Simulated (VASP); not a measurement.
Given:

```yaml
crystal:
  lattice:
    - [0.00000, 3.23359, 3.23359]
    - [3.23359, 0.00000, 3.23359]
    - [3.23359, 3.23359, 0.00000]
  atoms:
    - { symbol: Sn, position: [0.00000, 0.00000, 0.00000] }
    - { symbol: Sn, position: [0.25000, 0.25000, 0.25000] }
```

The numbers are results of r2SCAN+rVV10, VASP's PBE PAW potentials (set 64) (plane waves; VASP), not measurements. Run with 520 eV cut-off, 10×10×10 Γ-centred mesh, first-order Methfessel-Paxton smearing of 0.10 eV, potentials Sn_d.

**Question.** The job: Sn (diamond), 2 atoms, r2SCAN+rVV10, static run, 520 eV, 10×10×10 Γ-centred mesh. Roughly how much core time does it take on a busy server core?

**Answer.** About 9 core-minutes (one run on a shared machine, a rough figure). It had 47 irreducible k-points, 18 bands, up to 1849 plane waves and 19 electronic steps.

The compound is Sn in the diamond structure, grey tin, stable below 13 °C. This cell is one point of a volume scan, at 0.97 of the reference volume.
